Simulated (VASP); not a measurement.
# ScClO (P1) in VASP: single point with r2SCAN

Aim: the single point of ScClO with r2SCAN.

Everything below comes from runs of VASP 6.6.1. Logs are shortened: lines on timing, memory, paths and dates and some standing lists are left out, and cuts for length are marked.

## (1) The crystal as given

The typed cell holds 6 atoms: a = 3.532 Å, b = 3.869 Å, c = 8.696 Å, α = 92.59°, β = 88.99°, γ = 91.10°.

The cell was built by a generator and needn't be a form met in nature.

## (2) Single point, r2SCAN

The input, POSCAR:

```
ScClO
1.0
    3.5314509900     -0.0333779900      0.0306861700
   -0.0371741800      3.8675909100     -0.0881483600
    0.0751925100     -0.1939392900      8.6932315300
Cl O Sc
2 2 2
Direct
    0.2258920000      0.2244430000      0.1730510000
    0.7536580000      0.7338250000      0.8283130000
    0.7568010000      0.7566520000      0.4602330000
    0.2091590000      0.2548810000      0.5250850000
    0.7515410000      0.2702790000      0.4022910000
    0.2536940000      0.7869480000      0.6102030000
```

The input, INCAR.step1:

```
ALGO = Normal
EDIFF = 1E-4
ENCUT = 520
GGA = PE
ISMEAR = -1
LASPH = T
LCHARG = F
LREAL = F
LWAVE = T
NBANDS = 33
NELM = 100
PREC = Accurate
SIGMA = 0.1
```

The input, INCAR.step2:

```
ALGO = Normal
EDIFF = 1E-6
ENCUT = 520
ISIF = 2
ISMEAR = -1
ISTART = 1
LASPH = T
LCHARG = T
LELF = T
LMIXTAU = T
LREAL = F
LVHAR = T
LWAVE = F
METAGGA = R2SCAN
NBANDS = 33
NELM = 100
PREC = Accurate
SIGMA = 0.1
```

The input, KPOINTS:

```
Automatic mesh
0
Gamma
  5 5 2
  0.5 0.5 0
```

Potentials or basis: VASP PAW PBE potentials, release 64 (Cl, O, Sc_sv).

Started as:

```sh
> cat potpaw_PBE.64/Cl/POTCAR potpaw_PBE.64/O/POTCAR potpaw_PBE.64/Sc_sv/POTCAR > POTCAR
> cp INCAR.step1 INCAR
> mpirun -np 1 vasp_std > vasp.out
> cp INCAR.step2 INCAR
> mpirun -np 1 vasp_std > vasp.out
```

OUTCAR:

```text
EDIFF = 1E-6
   ENCUT = 520
   ISIF = 2
   ISMEAR = -1
   ISTART = 1
   LASPH = T
   LREAL = F
   METAGGA = R2SCAN
   NELM = 100
   PREC = Accurate

 ion  position               nearest neighbor table
   1  0.226  0.224  0.173-   5 2.58   5 2.75
   2  0.754  0.734  0.828-   6 2.58   6 2.63
   3  0.757  0.757  0.460-   5 1.93   5 2.07   6 2.19   6 2.20
   4  0.209  0.255  0.525-   5 1.96   6 2.00   6 2.16   5 2.18
   5  0.752  0.270  0.402-   3 1.93   4 1.96   3 2.07   4 2.18   1 2.58   1 2.75   6 3.15   6 3.17
                             6 3.17   6 3.23
   6  0.254  0.787  0.610-   4 2.00   4 2.16   3 2.19   3 2.20   2 2.58   2 2.63   5 3.15   5 3.17
                             5 3.17   5 3.23

  LATTYP: Found a triclinic cell.
 ALAT       =     7.9879856184
 B/A-ratio  =     0.4421317472
 C/A-ratio  =     1.4241120389
 COS(alpha) =     0.0003141567
 COS(beta)  =     0.3129857871
 COS(gamma) =     0.8749383576

  Lattice vectors:

 A1 = (  -7.0257278000,  -3.8008349300,   0.0267760200)
 A2 = (  -3.5314509900,   0.0333779900,  -0.0306861700)
 A3 = (  -0.0008441500,  -7.5412425300,  -8.5169348100)

Analysis of symmetry for initial positions (statically):
=====================================================================
 Subroutine PRICEL returns:
 Original cell was already a primitive cell.

 Routine SETGRP: Setting up the symmetry group for a
 triclinic supercell.

 Subroutine GETGRP returns: Found  1 space group operations
 (whereof  1 operations were pure point group operations)
 out of a pool of  2 trial point group operations.

The static configuration has the point symmetry C_1 .

Analysis of symmetry for dynamics (positions and initial velocities):
=====================================================================
 Subroutine PRICEL returns:
 Original cell was already a primitive cell.

 Routine SETGRP: Setting up the symmetry group for a
 triclinic supercell.

 Subroutine GETGRP returns: Found  1 space group operations
 (whereof  1 operations were pure point group operations)
 out of a pool of  2 trial point group operations.

The dynamic configuration has the point symmetry C_1 .

 Subroutine INISYM returns: Found  1 space group operations
 (whereof  1 operations are pure point group operations),
 and found     1 'primitive' translations

----------------------------------------------------------------------------------------

                                     Primitive cell

  volume of cell :     118.6543

  direct lattice vectors                    reciprocal lattice vectors
     3.531450990 -0.033377990  0.030686170     0.283215707  0.002667713 -0.002390173
    -0.037174180  3.867590910 -0.088148360     0.002395289  0.258712983  0.005750969
     0.075192510 -0.193939290  8.693231530    -0.000975433  0.002613903  0.115098773

  length of vectors
     3.531742038  3.868773901  8.695719682     0.283238356  0.258787980  0.115132582

  position of ions in fractional coordinates (direct lattice)
     0.225892000  0.224443000  0.173051000
     0.753658000  0.733825000  0.828313000
     0.756801000  0.756652000  0.460233000
     0.209159000  0.254881000  0.525085000
     0.751541000  0.270279000  0.402291000
     0.253694000  0.786948000  0.610203000

  ion indices of the primitive-cell ions
   primitive index   ion index
                 1           1
                 2           2
                 3           3
                 4           4
                 5           5
                 6           6

----------------------------------------------------------------------------------------

 KPOINTS: Automatic mesh

Automatic generation of k-mesh.
 Grid dimensions read from file:
 generate k-points for:    5    5    2

 Generating k-lattice:

  Cartesian coordinates                     Fractional coordinates (reciprocal lattice)
     0.056643141  0.000533543 -0.000478035     0.200000000  0.000000000  0.000000000
     0.000479058  0.051742597  0.001150194    -0.000000000  0.200000000  0.000000000
    -0.000487716  0.001306951  0.057549387     0.000000000  0.000000000  0.500000000

  Length of vectors
     0.056647671  0.051757596  0.057566291

  Shift w.r.t. Gamma in fractional coordinates (k-lattice)
     0.500000000  0.500000000  0.000000000

 Subroutine IBZKPT returns following result:
 ===========================================

 Found     26 irreducible k-points:

 Following reciprocal coordinates:
            Coordinates               Weight
  0.100000  0.100000  0.000000      2.000000
  0.300000  0.100000 -0.000000      2.000000
  0.500000  0.100000 -0.000000      2.000000
 -0.300000  0.100000  0.000000      2.000000
 -0.100000  0.100000  0.000000      2.000000
  0.100000  0.300000  0.000000      2.000000
[... 16 lines left out ...]
 -0.100000  0.300000  0.500000      2.000000
  0.100000  0.500000  0.500000      2.000000
 [... further k-points ...]
   k-points           NKPTS =     26   k-points in BZ     NKDIM =     26   number of bands    NBANDS=     33
   number of dos      NEDOS =    301   number of ions     NIONS =      6
   total plane-waves  NPLWV =  58800
   dimension x,y,z NGX =    28 NGY =   30 NGZ =   70
   dimension x,y,z NGXF=    56 NGYF=   60 NGZF=  140
   ions per type =               2   2   2
   NGX,Y,Z   is equivalent  to a cutoff of  13.18, 12.89, 13.38 a.u.
   NGXF,Y,Z  is equivalent  to a cutoff of  26.36, 25.78, 26.77 a.u.
 SYSTEM =  unknown system
   PREC   = accura    normal or accurate (medium, high low for compatibility)
   ISTART =      1    job   : 0-new  1-cont  2-samecut
   ICHARG =      0    charge: 1-file 2-atom 10-const
   ISPIN  =      1    spin polarized calculation?
   LNONCOLLINEAR =      F non collinear calculations
   LSORBIT =      F    spin-orbit coupling
   LASPH  =      T    aspherical Exc in radial PAW
   ENCUT  =  520.0 eV  38.22 Ry    6.18 a.u.   6.57  7.19 16.17*2*pi/ulx,y,z
   NELM   =    100;   NELMIN=  2; NELMDL=  0     # of ELM steps
   EDIFF  = 0.1E-05   stopping-criterion for ELM
   LREAL  =      F    real-space projection
   EDIFFG = 0.1E-04   stopping-criterion for IOM
   NSW    =      0    number of steps for IOM
   IBRION =     -1    ionic relax: 0-MD 1-quasi-New 2-CG
   NFREE  =      0    steps in history (QN), initial steepest desc. (CG)
   ISIF   =      2    stress and relaxation
   ISYM   =      2    0-nonsym 1-usesym 2-fastsym
   POTIM  = 0.5000    time-step for ionic-motion
   TEBEG  =    0.0;   TEEND  =   0.0 temperature during run
   PSTRESS=    0.0 pullay stress
   NELECT =      48.0000    total number of electrons
   NUPDOWN=      -1.0000    fix difference up-down
   EMIN   =  10.00;   EMAX   =-10.00  energy-range for DOS
   EFERMI =   0.00;   METHOD = LEGACY
   ISMEAR =    -1;   SIGMA  =   0.10  broadening in eV -4-tet -1-fermi 0-gaus
   EFERMI_NEDOS =   21; number of points for ismear=-14 and -15
   IALGO  =     38    algorithm
   IMIX   =      4    mixing-type and parameters
     AMIX     =   0.40;   BMIX     =  1.00
     AMIX_MAG =   1.60;   BMIX_MAG =  1.00
  volume/ion in A,a.u.               =      19.78       133.45
  Fermi-wavevector in a.u.,A,eV,Ry     =   1.210767  2.288019 19.945566  1.465958
  Thomas-Fermi vector in A             =   2.346304
   LORBIT       =      0    0 simple, 1 ext, 2 COOP (PROOUT), +10 PAW based schemes
   METAGGA = R2SCAN    functional components
   LHFCALC =     F    Hartree Fock is set to
   AEXX    =    0.0000 exact exchange contribution
   IVDW    =     0    specifies the selected vdW correction
   LEPSILON=     F    determine dielectric tensor
   LRPA    =     F    only Hartree local field effects (RPA)
 non-spin polarized calculation
  energy-cutoff  :      520.00
  volume of cell :      118.65
 maximum number of plane-waves:      3212
 NGX is ok and might be reduce to    28
   NGX = 13   NGY = 15   NGZ = 33

 number of electron      47.9999998 magnetization

 Free energy of the ion-electron system (eV)
  ---------------------------------------------------
  ext. energy  EPLUGINS =         0.00000000
  ---------------------------------------------------
  free energy    TOTEN  =       -65.65852161 eV

  energy without entropy =      -65.65852155  energy(sigma->0) =      -65.65852158

 E-fermi :   2.0667     XC(G=0):  -9.3116

 val. band max:        0.3916853651   @ k =   0.5000   0.1000   0.5000
 cond. band min:       3.7501786116   @ k =   0.5000   0.5000   0.5000
 fundamental gap:      3.3584932465
 Fermi energy:         2.0667039931

 k-point     1 :       0.1000    0.1000    0.0000
  band No.  band energies     occupation
      1     -50.4869      2.00000
      2     -49.5046      2.00000
      3     -28.2311      2.00000
      4     -28.1900      2.00000
      5     -28.0995      2.00000
      6     -27.3182      2.00000
[... 25 lines left out ...]
     32       6.2759      0.00000
     33       6.6381      0.00000

 k-point     2 :       0.3000    0.1000   -0.0000
  band No.  band energies     occupation
      1     -50.4811      2.00000
      2     -49.4988      2.00000
      3     -28.2376      2.00000
      4     -28.1999      2.00000
      5     -28.1621      2.00000
      6     -27.3675      2.00000
[... 25 lines left out ...]
     32       6.3015      0.00000
     33       6.6129      0.00000

 k-point     3 :       0.5000    0.1000   -0.0000
  band No.  band energies     occupation
      1     -50.4775      2.00000
      2     -49.4951      2.00000
      3     -28.2780      2.00000
      4     -28.2177      2.00000
      5     -28.1525      2.00000
      6     -27.4260      2.00000
[... 25 lines left out ...]
     32       6.3057      0.00000
     33       6.4056      0.00000

 k-point     4 :      -0.3000    0.1000    0.0000
  band No.  band energies     occupation
      1     -50.4812      2.00000
      2     -49.4987      2.00000
      3     -28.2363      2.00000
      4     -28.2059      2.00000
      5     -28.1570      2.00000
      6     -27.3665      2.00000
[... 25 lines left out ...]
     32       6.3084      0.00000
     33       6.6367      0.00000

 k-point     5 :      -0.1000    0.1000    0.0000
  band No.  band energies     occupation
      1     -50.4870      2.00000
      2     -49.5046      2.00000
      3     -28.2307      2.00000
      4     -28.1912      2.00000
      5     -28.0984      2.00000
      6     -27.3164      2.00000
[... 604 lines left out ...]
 k-point    22 :      -0.3000    0.3000    0.5000
  band No.  band energies     occupation
      1     -50.4784      2.00000
      2     -49.4958      2.00000
      3     -28.3334      2.00000
      4     -28.2425      2.00000
      5     -28.1458      2.00000
      6     -27.3914      2.00000
[... 25 lines left out ...]
     32       6.4492      0.00000
     33       6.6300      0.00000

 k-point    23 :      -0.1000    0.3000    0.5000
  band No.  band energies     occupation
      1     -50.4838      2.00000
      2     -49.5021      2.00000
      3     -28.3263      2.00000
      4     -28.2198      2.00000
      5     -28.0916      2.00000
      6     -27.4033      2.00000
[... 25 lines left out ...]
     32       6.3380      0.00000
     33       6.9265      0.00000

 k-point    24 :       0.1000    0.5000    0.5000
  band No.  band energies     occupation
      1     -50.4818      2.00000
      2     -49.5006      2.00000
      3     -28.3873      2.00000
      4     -28.2351      2.00000
      5     -28.0879      2.00000
      6     -27.4663      2.00000
[... 25 lines left out ...]
     32       6.5004      0.00000
     33       6.8988      0.00000

 [... further k-points ...]

------------------------ aborting loop because EDIFF is reached ----------------------------------------

  FORCE on cell =-STRESS in cart. coord.  units (eV):
  Direction    XX          YY          ZZ          XY          YZ          ZX
  --------------------------------------------------------------------------------------
  -------------------------------------------------------------------------------------
  Total       -0.6091252      5.6285125     -2.7447064      0.6896726      0.2516982      0.6797676
  in kB       -8.2249567     76.0012350    -37.0614928      9.3125793      3.3986557      9.1788328
  external PRESSURE =      10.2382619 kB  Pullay stress =       0.0000000 kB

 VOLUME and BASIS-vectors are now :
 -----------------------------------------------------------------------------
  energy-cutoff  :      520.00
  volume of cell :      118.65
      direct lattice vectors                 reciprocal lattice vectors
     3.531450990 -0.033377990  0.030686170     0.283215707  0.002667713 -0.002390173
    -0.037174180  3.867590910 -0.088148360     0.002395289  0.258712983  0.005750969
     0.075192510 -0.193939290  8.693231530    -0.000975433  0.002613903  0.115098773

 POSITION                                       TOTAL-FORCE (eV/Angst)
 -----------------------------------------------------------------------------------
      0.80240      0.82695      1.49152         0.055116      0.120988      1.046349
      2.69651      2.65234      7.15916        -0.105578      0.192931     -1.084276
      2.67908      2.81190      3.95744        -0.759661      0.989011      1.619073
      0.76864      0.87696      4.54864         2.032460      0.935870      1.676845
      2.67423      0.94222      3.49645        -0.877101     -1.316769     -3.845636
      0.91254      2.91678      5.24305        -0.345236     -0.922031      0.587644
 -----------------------------------------------------------------------------------
    total drift:                               -0.001385     -0.004764     -0.000356

  FREE ENERGIE OF THE ION-ELECTRON SYSTEM (eV)
  ---------------------------------------------------
  free  energy   TOTEN  =       -65.6585216137 eV

  energy  without entropy=      -65.6585215501  energy(sigma->0) =      -65.65852158
```

Wall time 6.4 min (1 thread of Intel Xeon Platinum 8488C (Sapphire Rapids), shared host); peak memory 0.29 GiB.

What came out:

```
Free energy            : -65.6585 eV
Pressure               : 1.0 GPa
Largest force          : 4.158 eV/Å
Band gap on the k mesh : 3.36 eV, indirect (least direct gap 3.65 eV)
```

Forces in eV/Å, atoms in the order of the input:
```
Cl   0.055  0.121  1.046
Cl  -0.106  0.193 -1.084
O   -0.760  0.989  1.619
O    2.032  0.936  1.677
Sc  -0.877 -1.317 -3.846
Sc  -0.345 -0.922  0.588
```

Caveat: the PAW data sets were made with another functional, which shifts forces and pressure a little. r2SCAN opens gaps a little over a GGA but as a rule still falls short of measured ones.
